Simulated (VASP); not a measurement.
Calculation: r2SCAN meta-GGA, VASP's PBE PAW potentials (set 64) (plane waves; VASP 6.6.1). Each cell was relaxed at this level, without spin-orbit coupling.

### Question
Which of these comes out without a gap?
(A) ZnTe, F-43m (216)
(B) CsCl, Pm-3m (221)
(C) NbC, Fm-3m (225)
(D) CaF2, Fm-3m (225)

### Answer
C, NbC, Fm-3m (225). The others have gaps of 1.81 eV (ZnTe, F-43m (216)), 5.91 eV (CsCl, Pm-3m (221)), 7.97 eV (CaF2, Fm-3m (225)).
